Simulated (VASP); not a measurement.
Computed with PBE GGA, VASP's PBE PAW potentials (set 64) (plane waves; VASP 6.6.1).

VASP input:

KPOINTS:
```
Automatic mesh
0
Gamma
5 5 4
0 0 0
```

### INCAR
```
SYSTEM = Te
PREC = Accurate
ENCUT = 300
EDIFF = 1E-6
NELM = 100
ALGO = Normal
LREAL = .FALSE.
LASPH = .TRUE.
ISMEAR = -1
SIGMA = 0.01
GGA = PE
LMAXMIX = 4
LWAVE = .FALSE.
LCHARG = .FALSE.
ISIF = 2
```

**POSCAR**
```
Te
1
    2.2300000000    -3.8624730000     0.0000000000
    2.2300000000     3.8624730000     0.0000000000
    0.0000000000     0.0000000000     5.9300000000
Te
3
Direct
  0.0000000000   0.2630000000   0.6666670000
  0.7370000000   0.7370000000   0.0000000000
  0.2630000000   0.0000000000   0.3333330000
```

POTCAR, in this order: Te (PBE.64 set). Program: vasp_std.

Output

File OUTCAR:
```
 ion  position               nearest neighbor table
   1  0.000  0.263  0.667-   2 2.83   3 2.83   2 3.50   2 3.50   3 3.50   3 3.50
   2  0.737  0.737  0.000-   3 2.83   1 2.83   1 3.50   3 3.50   3 3.50   1 3.50
   3  0.263  0.000  0.333-   2 2.83   1 2.83   2 3.50   2 3.50   1 3.50   1 3.50
  LATTYP: Found a hexagonal cell.
 ALAT       =     4.4599997394
 C/A-ratio  =     1.3295964902
 Subroutine PRICEL returns:
 Original cell was already a primitive cell.
 Subroutine GETGRP returns: Found  6 space group operations
The static configuration has the point symmetry C_2 .
 The point group associated with its full space group is D_3 .
The dynamic configuration has the point symmetry C_2 .
 Subroutine INISYM returns: Found  6 space group operations
 Subroutine IBZKPT returns following result:
 Found     17 irreducible k-points:

 Following reciprocal coordinates:
            Coordinates               Weight
  0.000000  0.000000  0.000000      1.000000
  0.200000 -0.000000  0.000000      6.000000
  0.400000 -0.000000  0.000000      6.000000
  0.200000  0.200000  0.000000      6.000000
  0.400000  0.200000  0.000000      6.000000
  0.000000  0.000000  0.250000      2.000000
  0.200000 -0.000000  0.250000      6.000000
 -0.000000  0.200000  0.250000      6.000000
  0.400000 -0.000000  0.250000      6.000000
 -0.000000  0.400000  0.250000      6.000000
  0.200000  0.200000  0.250000     12.000000
  0.400000  0.200000  0.250000     12.000000
  0.000000  0.000000  0.500000      1.000000
  0.200000 -0.000000  0.500000      6.000000
  0.400000 -0.000000  0.500000      6.000000
  0.200000  0.200000  0.500000      6.000000
  0.400000  0.200000  0.500000      6.000000
   k-points           NKPTS =     17   k-points in BZ     NKDIM =     17   number of bands    NBANDS=     13
   number of dos      NEDOS =    301   number of ions     NIONS =      3
   total plane-waves  NPLWV =  28224
   dimension x,y,z NGX =    28 NGY =   28 NGZ =   36
...
```

File OSZICAR:
```
       N       E                     dE             d eps       ncg     rms          rms(c)
DAV:   1     0.599608905906E+02    0.59961E+02   -0.48055E+03   442   0.708E+02
DAV:   2    -0.551769561229E+01   -0.65479E+02   -0.63202E+02   601   0.133E+02
DAV:   3    -0.934352161551E+01   -0.38258E+01   -0.38043E+01   527   0.374E+01
DAV:   4    -0.941797691767E+01   -0.74455E-01   -0.74436E-01   577   0.631E+00
DAV:   5    -0.941889883026E+01   -0.92191E-03   -0.92191E-03   532   0.577E-01    0.124E+01
DAV:   6    -0.940128358503E+01    0.17615E-01   -0.20732E-02   467   0.981E-01    0.786E+00
DAV:   7    -0.939873057580E+01    0.25530E-02   -0.43788E-02   462   0.147E+00    0.304E-01
DAV:   8    -0.939799430603E+01    0.73627E-03   -0.81480E-03   447   0.578E-01    0.172E-01
DAV:   9    -0.939802910524E+01   -0.34799E-04   -0.22707E-04   566   0.113E-01    0.115E-01
DAV:  10    -0.939807626821E+01   -0.47163E-04   -0.57495E-05   442   0.542E-02    0.241E-02
DAV:  11    -0.939806979404E+01    0.64742E-05   -0.23199E-05   467   0.330E-02    0.168E-02
DAV:  12    -0.939806991948E+01   -0.12544E-06   -0.23900E-06   334   0.101E-02
   1 F= -.93980699E+01 E0= -.93980699E+01  d E =-.216868E-12
```

### OUTCAR
```
------------------------ aborting loop because EDIFF is reached ----------------------------------------
  FORCE on cell =-STRESS in cart. coord.  units (eV):
  Direction    XX          YY          ZZ          XY          YZ          ZX
  --------------------------------------------------------------------------------------
  Total        1.1440560      1.1440558      1.5346819      0.0000000      0.0000000      0.0000000
  in kB       17.9433220     17.9433192     24.0698810      0.0000000      0.0000000      0.0000000
  external PRESSURE =      19.9855074 kB  Pullay stress =       0.0000000 kB
  volume of cell :      102.15
      direct lattice vectors                 reciprocal lattice vectors
     2.230000000 -3.862473000  0.000000000     0.224215247 -0.129450743  0.000000000
     2.230000000  3.862473000  0.000000000     0.224215247  0.129450743  0.000000000
     0.000000000  0.000000000  5.930000000     0.000000000  0.000000000  0.168634064
 POSITION                                       TOTAL-FORCE (eV/Angst)
 -----------------------------------------------------------------------------------
      0.58649      1.01583      3.95334         0.155028      0.268516      0.000000
      3.28702      0.00000      0.00000        -0.310056      0.000000      0.000000
      0.58649     -1.01583      1.97666         0.155028     -0.268516     -0.000000
 -----------------------------------------------------------------------------------
    total drift:                               -0.000179     -0.000394      0.000014
  FREE ENERGIE OF THE ION-ELECTRON SYSTEM (eV)
  ---------------------------------------------------
  free  energy   TOTEN  =        -9.3980699195 eV

  energy  without entropy=       -9.3980699195  energy(sigma->0) =       -9.39806992
```
(Selected blocks of OUTCAR.)

OUTCAR:
```
 val. band max:        5.8272564035   @ k =   0.4000   0.2000   0.5000

 cond. band min:       6.4459001321   @ k =   0.0000   0.0000   0.5000


 Fermi energy:         6.0844510249

 k-point     1 :       0.0000    0.0000    0.0000
  band No.  band energies     occupation
      1      -7.7480      2.00000
      2      -4.4175      2.00000
      3      -4.4175      2.00000
      4       2.8170      2.00000
      5       3.1045      2.00000
      6       3.1045      2.00000
      7       4.2469      2.00000
      8       4.2469      2.00000
      9       5.1588      2.00000
     10       6.9323      0.00000
     11       6.9323      0.00000
     12       7.5677      0.00000
     13      10.8399      0.00000

 k-point     2 :       0.2000   -0.0000    0.0000
  band No.  band energies     occupation
      1      -7.4938      2.00000
      2      -4.5187      2.00000
      3      -4.3437      2.00000
      4       1.5627      2.00000
      5       2.2500      2.00000
      6       2.6952      2.00000
      7       4.6400      2.00000
      8       4.9213      2.00000
      9       5.0593      2.00000
     10       6.8199      0.00000
     11       6.9545      0.00000
     12       7.5483      0.00000
     13      10.0912      0.00000

 k-point     3 :       0.4000   -0.0000    0.0000
  band No.  band energies     occupation
      1      -6.9102      2.00000
      2      -4.9596      2.00000
      3      -4.2068      2.00000
      4       1.0023      2.00000
      5       1.5462      2.00000
      6       2.2643      2.00000
      7       2.9783      2.00000
      8       4.8150      2.00000
      9       5.0584      2.00000
     10       6.8391      0.00000
     11       6.9696      0.00000
     12       9.0791      0.00000
     13       9.2886      0.00000

 k-point     4 :       0.2000    0.2000    0.0000
  band No.  band energies     occupation
      1      -7.0590      2.00000
      2      -4.7026      2.00000
      3      -4.3728      2.00000
...
```

Unless said otherwise, spin-orbit coupling is left out, though it shifts the bands of the heavy elements here.

The structure is a typed Te crystal (P3_121). The cell was not relaxed at this level. The band edges printed are those on the 5×5×4 mesh, which misses the H point (1/3, 1/3, 1/2), near which trigonal Te has its band edges, so the gap between them is too wide.
